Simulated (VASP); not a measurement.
Consider the following.

```yaml
crystal:
  lattice:
    - [2.09804, -3.63390, 0.00000]
    - [2.09804, 3.63390, 0.00000]
    - [0.00000, 0.00000, 6.81490]
  atoms:
    - { symbol: Cd, position: [0.66667, 0.33333, 0.50000] }
    - { symbol: Cd, position: [0.36085, 0.63915, 0.00000] }
    - { symbol: S, position: [0.66667, 0.33333, 0.87700] }
    - { symbol: S, position: [0.33333, 0.66667, 0.37700] }
```

Method: PBE GGA, VASP's PBE PAW potentials (set 64) (plane waves; VASP 6.6.1). Run with 480 eV cut-off, 6×6×4 Γ-centred mesh, Gaussian smearing of 0.050 eV, potentials Cd S.

Which forces act on the atoms, in eV/Å?

```json
[
 {"atom": "Cd1", "Fx": "0.000", "Fy": "0.017", "Fz": "0.004"},
 {"atom": "Cd2", "Fx": "0.000", "Fy": "1.250", "Fz": "0.248"},
 {"atom": "S3", "Fx": "0.000", "Fy": "-1.255", "Fz": "-0.211"},
 {"atom": "S4", "Fx": "0.000", "Fy": "-0.012", "Fz": "-0.040"}
]
```

Give the stress tensor in GPa (positive for a compressed cell).

```
-0.75   0.00   0.00
 0.00   2.95   1.50
 0.00   1.50   0.58
```
The pressure is its mean diagonal, 0.93 GPa.

The compound is CdS in the wurtzite structure. This cell was strained or had an atom moved on purpose.
